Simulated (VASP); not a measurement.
# SrMoO4: structure and properties in VASP, part 3 of 8

How well does PBEsol reproduce what experiment finds for SrMoO4? The cell is relaxed first, and properties follow on it. The start is a cell from a database of measured crystal structures.

VASP 6.6.1; PBEsol; plane waves and PAW (Sr_sv, Mo_sv, O).

So far, gap on the k-mesh (eV): step 2 (relaxing cell and atoms (PBEsol)) 3.70; step 3 (second relaxation) 3.70.

## Step 4: Density, ELF and potential (PBEsol)

A single point on the relaxed cell gives a clean self-consistent state, with density, ELF and potential written out.

File INCAR:

```
SYSTEM = SrMoO4
PREC = Accurate
ENCUT = 520
EDIFF = 1E-06
NELM = 100
ISMEAR = 0
SIGMA = 0.05
LREAL = .FALSE.
ALGO = Normal
GGA = PS
NBANDS = 60
LASPH = .TRUE.
LORBIT = 11
LWAVE = .FALSE.
LCHARG = .TRUE.
ISIF = 2
LELF = .TRUE.
LVHAR = .TRUE.
```

File POSCAR:

```
SrMoO4
1.0
   -5.3904756606      0.0000000003      0.0000000000
    0.0000000003      5.3904756606      0.0000000000
    2.6952378301     -2.6952378305     -5.9558744460
Sr Mo O
2 2 8
Direct
    0.7500000000      0.2500000000      0.5000000000
    0.0000000000      0.0000000000      0.0000000000
    0.2500000000      0.7500000000      0.5000000000
    0.5000000000      0.5000000000      0.0000000000
    0.0951284501      0.6930333090      0.6645803170
    0.4430333090      0.8194518669      0.1645803170
    0.5694518669      0.9715470080      0.6645803170
    0.7215470080      0.3451284501      0.1645803170
    0.6548715499      0.5569666910      0.8354196830
    0.3069666910      0.4305481331      0.3354196830
    0.1805481331      0.2784529920      0.8354196830
    0.0284529920      0.9048715499      0.3354196830
```

File KPOINTS:

```
Automatic mesh
0
Gamma
6 6 6
0 0 0
```

Potentials, in the order of the species: Sr_sv, Mo_sv and O (PBE family, release 64).

Command:

```
mpirun -np 8 vasp_std
```

Log:

```text
[banner, memory and clock lines left out]
running    8 mpi-ranks, on    1 nodes
 distrk:  each k-point on    8 cores,    1 groups
 distr:  one band on    1 cores,    8 groups

 POSCAR found type information on POSCAR SrMoO
 POSCAR found :  3 types and      12 ions
 [... a notice as in an earlier step ...]

 [... a notice as in an earlier step ...]

 LDA part: xc-table for (Slater+PW92), standard interpolation
|                                                                             |
|           W    W    AA    RRRRR   N    N  II  N    N   GGGG   !!!           |
|           W    W   A  A   R    R  NN   N  II  NN   N  G    G  !!!           |
|           W    W  A    A  R    R  N N  N  II  N N  N  G       !!!           |
|           W WW W  AAAAAA  RRRRR   N  N N  II  N  N N  G  GGG   !            |
|           WW  WW  A    A  R   R   N   NN  II  N   NN  G    G                |
|           W    W  A    A  R    R  N    N  II  N    N   GGGG   !!!           |
|                                                                             |
|     The number of bands has been changed from the values supplied in        |
|     The orbitals not found in the WAVECAR file will be initialized with     |
|     random numbers, which is usually adequate. For correlated               |
|     calculations, however, you should redo the groundstate calculation.     |
|     I found NBANDS = 60. Now, NBANDS = 64.                                  |
|                                                                             |

 POSCAR, INCAR and KPOINTS ok, starting setup
 FFT: planning ... GRIDC
 FFT: planning ... GRID_SOFT
 FFT: planning ... GRID
 WAVECAR not read
 entering main loop
       N       E                     dE             d eps       ncg     rms          rms(c)
DAV:   1     0.811167646272E+03    0.81117E+03   -0.54960E+04  4624   0.148E+03
DAV:   2    -0.704999665049E+02   -0.88167E+03   -0.84933E+03  5696   0.390E+02
DAV:   3    -0.120611185484E+03   -0.50111E+02   -0.49773E+02  6376   0.927E+01
DAV:   4    -0.121787369829E+03   -0.11762E+01   -0.11741E+01  6952   0.119E+01
DAV:   5    -0.121806687129E+03   -0.19317E-01   -0.19314E-01  5824   0.143E+00    0.921E+01
DAV:   6    -0.102990954219E+03    0.18816E+02   -0.10067E+02  5184   0.511E+01    0.241E+01
DAV:   7    -0.101095606312E+03    0.18953E+01   -0.29353E+01  5232   0.284E+01    0.271E+01
DAV:   8    -0.100067613710E+03    0.10280E+01   -0.27577E+00  5280   0.107E+01    0.183E+00
DAV:   9    -0.100039766638E+03    0.27847E-01   -0.13167E-01  5488   0.194E+00    0.856E-01
DAV:  10    -0.100040197758E+03   -0.43112E-03   -0.38299E-02  6392   0.932E-01    0.369E-01
DAV:  11    -0.100040464875E+03   -0.26712E-03   -0.53782E-03  5592   0.342E-01    0.179E-01
DAV:  12    -0.100040696159E+03   -0.23128E-03   -0.62519E-04  6240   0.108E-01    0.433E-02
DAV:  13    -0.100040724843E+03   -0.28683E-04   -0.11344E-04  5480   0.606E-02    0.313E-02
DAV:  14    -0.100040726245E+03   -0.14024E-05   -0.14009E-05  5832   0.194E-02    0.108E-02
DAV:  15    -0.100040727118E+03   -0.87329E-06   -0.32220E-06  4424   0.843E-03
   1 F= -.10004073E+03 E0= -.10004073E+03  d E =-.983420E-28
```

The job ended after 66 s (8 MPI ranks of Intel Xeon Platinum 8259CL at 2.50GHz (Skylake/Cascade Lake), shared host; peak memory 1.8 GiB).

Parts of OUTCAR (step 4):

```text
  LATTYP: Found a body centered tetragonal cell.
 ALAT       =     5.3904756606
 C/A-ratio  =     2.2097769551

 Found     36 irreducible k-points:

   k-points           NKPTS =     36   k-points in BZ     NKDIM =     36   number of bands    NBANDS=     64

   NELECT =      96.0000    total number of electrons

 E-fermi :   1.9510

 k-point     1 :       0.0000    0.0000    0.0000
  band No.  band energies     occupation
    ...
     44       0.6810      2.00000
     45       0.8556      2.00000
     46       1.2689      2.00000
     47       1.5759      2.00000
     48       1.5759      2.00000
     49       5.2722      0.00000
     50       5.5938      0.00000
     51       5.9120      0.00000
     52       5.9433      0.00000
     53       7.2684      0.00000
    ...

 k-point     2 :       0.1667    0.0000    0.0000
  band No.  band energies     occupation
    ...
     44       0.7780      2.00000
     45       0.8573      2.00000
     46       1.2811      2.00000
     47       1.4952      2.00000
     48       1.5100      2.00000
     49       5.3526      0.00000
     50       5.6252      0.00000
     51       5.8699      0.00000
     52       5.9693      0.00000
     53       7.2650      0.00000
    ...

  Total       -0.0531048     -0.0531048     -0.0327159     -0.0000000     -0.0000000     -0.0000000
  in kB       -0.4916367     -0.4916367     -0.3028795     -0.0000003     -0.0000000     -0.0000000
  external PRESSURE =      -0.4287176 kB  Pullay stress =       0.0000000 kB

 POSITION                                       TOTAL-FORCE (eV/Angst)
 -----------------------------------------------------------------------------------
     -2.69524      0.00000     -2.97794        -0.000000     -0.000000     -0.000000
      0.00000      0.00000      0.00000        -0.000000     -0.000000     -0.000000
      0.00000      2.69524     -2.97794        -0.000000     -0.000000     -0.000000
     -2.69524      2.69524      0.00000        -0.000000     -0.000000     -0.000000
      1.27841      1.94458     -3.95816        -0.007047     -0.004225      0.003087
     -1.94458      3.97365     -0.98022         0.004225     -0.007047      0.003087
     -1.27841      3.44590     -3.95816         0.007047      0.004225      0.003087
     -3.44590      1.41682     -0.98022        -0.004225      0.007047      0.003087
     -1.27841      0.75066     -4.97565         0.007047      0.004225     -0.003087
     -0.75066      1.41682     -1.99772        -0.004225      0.007047     -0.003087
      1.27841     -0.75066     -4.97565        -0.007047     -0.004225     -0.003087
      0.75066      3.97365     -1.99772         0.004225     -0.007047     -0.003087
 -----------------------------------------------------------------------------------
    total drift:                               -0.000000     -0.000000     -0.000000

  FREE ENERGIE OF THE ION-ELECTRON SYSTEM (eV)
  ---------------------------------------------------
  free  energy   TOTEN  =      -100.0407271184 eV

  energy  without entropy=     -100.0407271184  energy(sigma->0) =     -100.04072712

[... 6 parts as in an earlier step ...]

[... 7 further parts left out ...]
```

Numbers from this step:

- SCF cycles: 15
- bands: 64
- Fermi energy: 1.951 eV
- pressure: -0.04287 GPa

Valence electrons inside each PAW sphere by angular momentum. Sphere charges, by row:

| atom | s (e) | p (e) | d (e) | tot (e) |
| --- | --- | --- | --- | --- |
| Sr1 | 1.998 | 5.768 | 0.192 | 7.958 |
| Sr2 | 1.998 | 5.768 | 0.192 | 7.958 |
| Mo3 | 2.464 | 6.365 | 4.047 | 12.88 |
| Mo4 | 2.464 | 6.365 | 4.047 | 12.88 |
| O5 | 1.577 | 3.438 | 0 | 5.015 |
| O6 | 1.577 | 3.438 | 0 | 5.015 |
| O7 | 1.577 | 3.438 | 0 | 5.015 |
| O8 | 1.577 | 3.438 | 0 | 5.015 |
| O9 | 1.577 | 3.438 | 0 | 5.015 |
| O10 | 1.577 | 3.438 | 0 | 5.015 |
| O11 | 1.577 | 3.438 | 0 | 5.015 |
| O12 | 1.577 | 3.438 | 0 | 5.015 |

ELF in the ac plane of the conventional cell at fractional y = 0.000, with atoms of Sr and Mo within 0.2 Å of it. It is the smooth field of the valence electrons, not physical close to the nuclei.

Ten even steps from '_' (0.01) to '@' (0.82), each cell a mean:
```
%%@@@@--______________..##@@%%
@@%%==____..____________::**@@
..__________________________..
____________::==--..__________
________..**@@@@@@%%--________
________==@@@@**%%@@##..______
________--@@@@%%%%@@**..______
____..____--##@@%%++..__..____
..::++**++::........--****==..
..--##@@@@##::__..++%%@@%%++::
##++==##%%##--__..++%%%%**==**
**%%++--==--..____::==----####
##%%==....____________..::##%%
++--....______________....::==
........____..____..____......
________..............________
________..::**####==....______
____......++%%**####::....____
__::++**====####%%**==++++--__
__--##@@%%++==++====##@@%%++..
__::**%%%%##--..::++%%%%##--__
==::..--==--..__..::==--....--
@@@@++..________________--%%@@
##@@@@==______________..##@@%%
```
Columns run along a (5.4 Å), rows up along c (11.9 Å), edges of the conventional cell, whose origin can differ from the input's. Atoms in or near the plane, at fractional coordinates: Sr at (0.00, 0.00), Sr at (0.50, 0.75), Mo at (0.00, 0.50), Mo at (0.50, 0.25).

Valence density in the ac plane of the conventional cell at fractional y = 0.000, with atoms of Sr and Mo within 0.2 Å of it. It is the smooth field of the valence electrons, not physical close to the nuclei.

Ten even steps from '_' (0.0 e/Å³) to '@' (7.0 e/Å³), each cell a mean:
```
==--..____________________::--
....________________________..
______________________________
______________________________
____________..::::..__________
__________..--====::__________
__________..--==--::__________
____________......____________
______________________________
______..______________..______
==::....______________......--
@@**::__________________..==@@
%%++..____________________--##
::..________________________..
______________________________
______________________________
____________::==--..__________
__________::##@@@@==__________
__________..++%%##--..________
________......::........______
______________________________
______________________________
::..______________________..::
==--..____________________::==
```
Columns run along a (5.4 Å), rows up along c (11.9 Å), edges of the conventional cell, whose origin can differ from the input's. Atoms in or near the plane, at fractional coordinates: Sr at (0.00, 0.00), Sr at (0.50, 0.75), Mo at (0.00, 0.50), Mo at (0.50, 0.25).

Electrostatic potential energy in the ac plane of the conventional cell at fractional y = 0.000, with atoms of Sr and Mo within 0.2 Å of it. With pseudopotentials it is smooth inside the atoms' cores, unlike the true potential.

Ten even steps from '0' (-57 eV) to '9' (6 eV), each cell a mean:
```
567899999999765
778999999999877
899999999999999
999999888899999
999987766789999
999987545679999
999987655679999
999998777889999
999999989999999
789999999999988
136899999999852
004899999999610
004899999999620
358999999999864
899999999999999
999999878899999
999996312589999
999983000169999
999984000269999
999987534689999
999999989999999
889999999999988
678999999999876
457899999998765
```
Columns run along a (5.4 Å; values clipped at the 3rd and 97th percentile), rows up along c (11.9 Å), edges of the conventional cell, whose origin can differ from the input's. Atoms in or near the plane, at fractional coordinates: Sr at (0.00, 0.00), Sr at (0.50, 0.75), Mo at (0.00, 0.50), Mo at (0.50, 0.25).

In this run the pressure is -0.04 GPa, small enough to go on.

[end of part 3 of 8]

[Lines on the potential files, build, host, timing and source positions are cut from VASP's logs without a mark.]

[Logs are printed without paths, hosts, clocks, repeated set-up lines and the standing remarks that a program may print on its own settings, such as how far it seeks lower states.]

[Hosts, paths, dates, database ids (printed as entryN), source tags and the programs' standing remarks are cut or masked in the printed files.]

[A measured line is paired with the nearest computed mode of its activity, which favours agreement.]

[In band tables of VASP the shares of atoms and orbitals are scaled to a sum of 1 inside the atoms' spheres.]
